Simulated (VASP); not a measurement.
Output of a VASP run:

File OSZICAR:
```
       N       E                     dE             d eps       ncg     rms          rms(c)
DAV:   1     0.663738107741E+02    0.66374E+02   -0.67519E+03    48   0.101E+03
DAV:   2    -0.616667200011E+01   -0.72540E+02   -0.66803E+02    72   0.188E+02
DAV:   3    -0.944728279217E+01   -0.32806E+01   -0.32699E+01    64   0.420E+01
DAV:   4    -0.955469910964E+01   -0.10742E+00   -0.10737E+00    76   0.587E+00
DAV:   5    -0.955513342467E+01   -0.43432E-03   -0.43430E-03    64   0.498E-01    0.151E+01
DAV:   6    -0.933198598932E+01    0.22315E+00   -0.44588E-01    56   0.355E+00    0.974E+00
DAV:   7    -0.933620659627E+01   -0.42206E-02   -0.31578E-01    68   0.348E+00    0.166E+00
DAV:   8    -0.933329259764E+01    0.29140E-02   -0.49282E-02    56   0.117E+00    0.398E-01
DAV:   9    -0.933360739476E+01   -0.31480E-03   -0.16649E-03    64   0.316E-01    0.120E-01
DAV:  10    -0.933401360519E+01   -0.40621E-03   -0.38825E-04    52   0.143E-01    0.273E-02
DAV:  11    -0.933403647947E+01   -0.22874E-04   -0.25601E-05    60   0.376E-02    0.286E-02
DAV:  12    -0.933403904372E+01   -0.25643E-05   -0.47223E-06    52   0.151E-02    0.414E-03
DAV:  13    -0.933403910003E+01   -0.56311E-07   -0.50107E-07    44   0.486E-03
   1 F= -.93340391E+01 E0= -.93340391E+01  d E =-.858461E-14
```

OUTCAR:
```
------------------------ aborting loop because EDIFF is reached ----------------------------------------
  FORCE on cell =-STRESS in cart. coord.  units (eV):
  Direction    XX          YY          ZZ          XY          YZ          ZX
  --------------------------------------------------------------------------------------
  Total        0.3081217      0.3081217      0.3081217      0.0000000     -0.0000000      0.0000000
  in kB        8.1271656      8.1271656      8.1271656      0.0000000     -0.0000000      0.0000000
  external PRESSURE =       8.1271656 kB  Pullay stress =       0.0000000 kB
  volume of cell :       60.74
      direct lattice vectors                 reciprocal lattice vectors
     0.000000000  3.120000000  3.120000000    -0.160256410  0.160256410  0.160256410
     3.120000000  0.000000000  3.120000000     0.160256410 -0.160256410  0.160256410
     3.120000000  3.120000000  0.000000000     0.160256410  0.160256410 -0.160256410
 POSITION                                       TOTAL-FORCE (eV/Angst)
 -----------------------------------------------------------------------------------
      0.00000      0.00000      0.00000         0.000000      0.000000     -0.000000
      3.12000      3.12000      3.12000         0.000000     -0.000000      0.000000
 -----------------------------------------------------------------------------------
    total drift:                               -0.000000      0.000000      0.000000
  FREE ENERGIE OF THE ION-ELECTRON SYSTEM (eV)
  ---------------------------------------------------
  free  energy   TOTEN  =        -9.3340391000 eV

  energy  without entropy=       -9.3340391000  energy(sigma->0) =       -9.33403910
```
(Selected blocks of OUTCAR.)

File POSCAR:
```
SrSe
1
    0.0000000000     3.1200000000     3.1200000000
    3.1200000000     0.0000000000     3.1200000000
    3.1200000000     3.1200000000     0.0000000000
Sr Se
1 1
Direct
  0.0000000000   0.0000000000   0.0000000000
  0.5000000000   0.5000000000   0.5000000000
```

Q: Write an INCAR and KPOINTS that could have produced this output.

A: One answer among several that fit: the input of the run itself, PBE GGA, plane waves, VASP's PBE PAW potentials (set 64).

### KPOINTS
```
K-points
0
M
 2 2 2
```

INCAR:
```
SIGMA = 0.05
LREAL = F
ENCUT = 400   ! plane-wave cut-off (eV)
EDIFF = 1E-6
LCHARG = F
SYSTEM = SrSe
LASPH = T
LMAXMIX = 4   ! l cut-off of mixed one-centre charges
PREC = Accurate
NELM = 100   ! most electronic steps
GGA = PE
ISIF = 2   ! forces and stress, cell fixed
LWAVE = F
ISMEAR = 0
ALGO = Normal   ! blocked Davidson
```

POTCAR, in this order: Sr_sv Se (PBE.64 set). Program: vasp_std.

The compound is SrSe in the rock salt structure. The cell was not relaxed at this level. The k-mesh is coarse (spacing up to 0.87 per Å, 2π included), so the numbers may not be converged in it. The run is one of a series of settings (KPOINTS 2×2×2 Monkhorst-Pack mesh against the base run), some of them coarse on purpose.
